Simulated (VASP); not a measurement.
Level of theory: PBE GGA, VASP's PBE PAW potentials (set 64) (plane waves; VASP 6.6.1).

VASP ran on this input.

**INCAR**
```
! general
SYSTEM   =  B in layer 5 of a Ge(100) film
PREC     =  Normal
ENCUT    =  450
LREAL    =  Auto
LASPH    =  .True.
SYMPREC  =  1E-4

! electronic loop
EDIFF    =  1E-6
NELM     =  100
NELMIN   =  4
ALGO     =  Normal
LMAXMIX  =  4

! smearing
ISMEAR   =  0
SIGMA    =  0.05

! functional
GGA      =  PE

! spin
ISPIN    =  2
MAGMOM   =  60*0.0167
NUPDOWN  =  1

! output
LWAVE    =  .False.
LCHARG   =  .False.
LORBIT   =  11
LVHAR    =  .True.

! other
LDIPOL   =  .True.
IDIPOL   =  3
DIPOL    =  0.5 0.5 0.5
```

KPOINTS:
```
Automatic mesh
0
Gamma
3 3 1
0 0 0
```

File POSCAR:
```
B in layer 5 of a Ge(100) film
1
    8.1458700000     0.0000000000     0.0000000000
    0.0000000000     8.1458700000     0.0000000000
    0.0000000000     0.0000000000    31.3220000000
Ge B H
43 1 16
Direct
  0.9990584309   0.9980514174   0.2730757990
  0.2499887031   0.9991967085   0.3176004586
  0.2503711413   0.2499689883   0.3631630728
  0.9998807425   0.2499971562   0.4093392096
  0.0070129028   0.0044336932   0.4570496362
  0.2503197420   0.0288940716   0.5064957491
  0.0303970159   0.2500254033   0.5851807466
  0.0060337975   0.0079152573   0.6347379270
  0.2499453797   0.9999227411   0.6830815157
  0.2498790866   0.2499413878   0.7284608597
  0.9989112675   0.5018679446   0.2731005179
  0.2499961249   0.5006631672   0.3176035994
  0.2500800346   0.7499611021   0.3639669001
  0.0050435602   0.7501113829   0.4119412358
  0.0069457189   0.4957184141   0.4570593613
  0.2503835268   0.4711599694   0.5064831253
  0.2506817351   0.7500395030   0.5445147889
  0.0043739191   0.7501355999   0.5916894448
  0.0061997625   0.4921805543   0.6347110391
  0.2500556596   0.4999278434   0.6831142509
  0.2498198763   0.7499119504   0.7285391762
  0.5009870629   0.9979253575   0.2730475001
  0.7499833046   0.9954114077   0.3186615093
  0.7501540822   0.2499910284   0.3630652470
  0.5008371685   0.2500218238   0.4092345300
  0.4936212360   0.0043768956   0.4569966095
  0.7502370023   0.0026653387   0.5007226055
  0.7500878294   0.2499349991   0.5476453315
  0.4695225108   0.2501028321   0.5852539130
  0.4936756949   0.0076932774   0.6346720916
  0.7496712493   0.0078944286   0.6783258583
  0.7498822924   0.2505436875   0.7259809935
  0.5009377928   0.5019527347   0.2730945206
  0.7499932345   0.5045777218   0.3187259013
  0.7500544628   0.7501789717   0.3667047628
  0.4950692931   0.7500461146   0.4119706272
  0.4937629431   0.4956611944   0.4569826513
  0.7503624578   0.4971934769   0.5007285289
  0.7510530745   0.7499210507   0.5463332905
  0.4972937564   0.7500378954   0.5914833569
  0.4938282536   0.4923317334   0.6346954579
  0.7499645651   0.4930000615   0.6782938825
  0.7497162086   0.7504882640   0.7205528382
  0.2501616288   0.2500739376   0.5456331312
  0.9948041056   0.1514923443   0.2436271077
  0.0000505934   0.8501847526   0.2418466545
  0.4005861414   0.2500214777   0.7587698637
  0.0991037369   0.2498993058   0.7587343353
  0.9999488400   0.6498646231   0.2418493658
  0.9947426549   0.3485832773   0.2436567068
  0.4006749207   0.7500101340   0.7589075803
  0.0988750126   0.7501227532   0.7588758000
  0.5051190117   0.1512713137   0.2435987016
  0.5000378679   0.8500631809   0.2418330958
  0.9011357283   0.2500683347   0.7560150377
  0.5983485896   0.2502361294   0.7559497120
  0.4999436278   0.6497579044   0.2418275887
  0.5049716391   0.3485899419   0.2436736220
  0.8993883129   0.7501952410   0.7512487122
  0.5997169850   0.7500457972   0.7511495626
```

POTCAR, in this order: Ge B H (PBE.64 set). Program: vasp_std. Read from the step before: WAVECAR.

Output

File OSZICAR:
```
       N       E                     dE             d eps       ncg     rms          rms(c)
DAV:   1    -0.247436576910E+03   -0.24744E+03   -0.57186E-03  3769   0.322E-01    0.609E-02
DAV:   2    -0.247437442108E+03   -0.86520E-03   -0.26340E-02  4344   0.706E-01    0.930E-02
DAV:   3    -0.247435050537E+03    0.23916E-02   -0.75787E-03  4232   0.378E-01    0.729E-03
DAV:   4    -0.247435056230E+03   -0.56936E-05   -0.93842E-05  3400   0.164E-02    0.387E-03
DAV:   5    -0.247435055432E+03    0.79855E-06   -0.86286E-06  3192   0.584E-03
   1 F= -.24743506E+03 E0= -.24742986E+03  d E =-.103957E-01  mag=     1.0000
```

**OUTCAR**
```
------------------------ aborting loop because EDIFF is reached ----------------------------------------
  FORCE on cell =-STRESS in cart. coord.  units (eV):
  Direction    XX          YY          ZZ          XY          YZ          ZX
  --------------------------------------------------------------------------------------
  Total        3.7779159      3.7114865     -2.2549118      0.0019171     -0.0235060      0.0351717
  in kB        2.9123156      2.8611066     -1.7382639      0.0014778     -0.0181203      0.0271131
  external PRESSURE =       1.3450527 kB  Pullay stress =       0.0000000 kB
  volume of cell :     2078.38
      direct lattice vectors                 reciprocal lattice vectors
     8.145870000  0.000000000  0.000000000     0.122761596  0.000000000  0.000000000
     0.000000000  8.145870000  0.000000000     0.000000000  0.122761596  0.000000000
     0.000000000  0.000000000 31.322000000     0.000000000  0.000000000  0.031926441
 POSITION                                       TOTAL-FORCE (eV/Angst)
 -----------------------------------------------------------------------------------
      8.13820      8.13000      8.55328        -0.010850      0.008751      0.011437
      2.03638      8.13933      9.94788         0.007929     -0.001585      0.005980
      2.03949      2.03621     11.37499        -0.015643     -0.001005      0.015352
      8.14490      2.03644     12.82132        -0.009011      0.004943     -0.018513
      0.05713      0.03612     14.31571        -0.015543     -0.003974      0.004224
      2.03907      0.23537     15.86446         0.007234      0.001034     -0.008299
      0.24761      2.03667     18.32903         0.010253     -0.000516     -0.006625
      0.04915      0.06448     19.88126         0.010818     -0.004659     -0.005347
      2.03602      8.14524     21.39548        -0.004765      0.000622      0.040090
      2.03548      2.03599     22.81685         0.000359     -0.008183      0.005147
      8.13700      4.08815      8.55405        -0.010207      0.019901      0.010376
      2.03644      4.07834      9.94798        -0.000020      0.006313     -0.006172
      2.03712      6.10909     11.40017         0.001470     -0.003988     -0.026636
      0.04108      6.11031     12.90282         0.015213     -0.001680      0.001389
      0.05658      4.03806     14.31601        -0.005545      0.002187     -0.000593
      2.03959      3.83801     15.86406         0.008142      0.004734     -0.013079
      2.04202      6.10972     17.05529         0.003441      0.001348      0.006250
      0.03563      6.11051     18.53290        -0.011000     -0.003634      0.003006
      0.05050      4.00924     19.88042         0.011569      0.004243     -0.005141
      2.03692      4.07235     21.39650        -0.006074      0.006280      0.010234
      2.03500      6.10869     22.81930        -0.010651      0.000578     -0.013619
      4.08098      8.12897      8.55239         0.000303      0.005186      0.022921
      6.10927      8.10849      9.98112         0.001340      0.005683     -0.004306
      6.11066      2.03639     11.37193         0.019964     -0.005324      0.032562
      4.07975      2.03665     12.81804         0.003685     -0.003604      0.009711
      4.02097      0.03565     14.31405         0.003092      0.007776      0.013472
      6.11133      0.02171     15.68363         0.005948      0.003735     -0.012360
      6.11012      2.03594     17.15335        -0.011383      0.002843     -0.002108
      3.82467      2.03731     18.33132         0.016711     -0.001032     -0.021746
      4.02142      0.06267     19.87920        -0.002903     -0.007027     -0.011601
      6.10672      0.06431     21.24652         0.004375      0.031164     -0.013003
      6.10844      2.04090     22.73918        -0.010352     -0.009455     -0.007642
      4.08057      4.08884      8.55387         0.012224      0.007943      0.018341
      6.10935      4.11022      9.98313        -0.004052      0.004657      0.005475
      6.10985      6.11086     11.48593        -0.001003     -0.000234      0.000716
      4.03277      6.10978     12.90374        -0.007360     -0.000731     -0.020584
      4.02213      4.03759     14.31361        -0.001594     -0.019503      0.019554
      6.11236      4.05007     15.68382        -0.003442     -0.010198     -0.002074
      6.11798      6.10876     17.11225         0.008742      0.005252      0.004528
      4.05089      6.10971     18.52644        -0.001313     -0.002577      0.005479
      4.02266      4.01047     19.87993        -0.009233      0.011022     -0.013310
      6.10911      4.01591     21.24552         0.000415     -0.004871     -0.003646
      6.10709      6.11338     22.56916        -0.003690     -0.006848     -0.011655
      2.03778      2.03707     17.09032        -0.002961     -0.001742     -0.017532
      8.10354      1.23404      7.63089         0.001824     -0.021514      0.016742
      0.00041      6.92549      7.57512        -0.000718      0.002865     -0.001189
      3.26312      2.03664     23.76619        -0.000881     -0.001582      0.013925
      0.80729      2.03565     23.76508        -0.003512     -0.000228      0.013508
      8.14545      5.29371      7.57521        -0.001144     -0.018539      0.011102
      8.10304      2.83951      7.63182         0.000097      0.006417      0.006983
      3.26385      6.10949     23.77050        -0.006292     -0.000781     -0.004958
      0.80542      6.11040     23.76951         0.003198     -0.002229     -0.006850
      4.11463      1.23224      7.63000        -0.000701     -0.012357      0.011476
      4.07324      6.92450      7.57470         0.001113      0.000018     -0.003626
      7.34053      2.03702     23.67990        -0.003132      0.001512     -0.004783
      4.87407      2.03839     23.67786         0.010081      0.002262     -0.009530
      4.07248      5.29284      7.57452         0.001434     -0.008545      0.003143
      4.11343      2.83957      7.63235         0.000757      0.006057      0.008012
      7.32630      6.11099     23.53061        -0.002756      0.001685     -0.026323
      4.88522      6.10978     23.52751         0.005997      0.001136     -0.028288
 -----------------------------------------------------------------------------------
    total drift:                                0.020715      0.024988      0.178775
  FREE ENERGIE OF THE ION-ELECTRON SYSTEM (eV)
  ---------------------------------------------------
  free  energy   TOTEN  =      -247.4350554316 eV

  energy  without entropy=     -247.4246597297  energy(sigma->0) =     -247.42985758

 total charge

# of ion       s       p       d       tot
------------------------------------------
    1        1.103   1.363   0.081   2.546
    2        1.122   1.236   0.053   2.412
    3        1.130   1.210   0.054   2.394
    4        1.134   1.205   0.054   2.393
    5        1.136   1.196   0.052   2.384
    6        1.132   1.171   0.058   2.361
    7        1.129   1.177   0.059   2.365
    8        1.131   1.204   0.053   2.389
    9        1.123   1.229   0.052   2.404
   10        1.104   1.359   0.081   2.543
   11        1.103   1.363   0.080   2.546
   12        1.122   1.237   0.053   2.412
   13        1.130   1.209   0.054   2.393
   14        1.134   1.193   0.053   2.380
   15        1.136   1.195   0.052   2.384
   16        1.132   1.170   0.058   2.361
   17        1.138   1.178   0.050   2.366
   18        1.134   1.206   0.054   2.395
   19        1.131   1.204   0.053   2.389
   20        1.123   1.229   0.052   2.404
   21        1.103   1.352   0.081   2.536
   22        1.103   1.363   0.081   2.546
   23        1.123   1.230   0.053   2.405
   24        1.130   1.209   0.054   2.394
...
```
(Selected blocks of OUTCAR.)

This is a single-point run with atoms and cell held fixed; forces of up to 0.04 eV/Å remain.  The total moment of 1 μB was imposed by NUPDOWN, so it does not show that the film is magnetic.

The cell is a thin slab with vacuum, built from Ge (diamond).
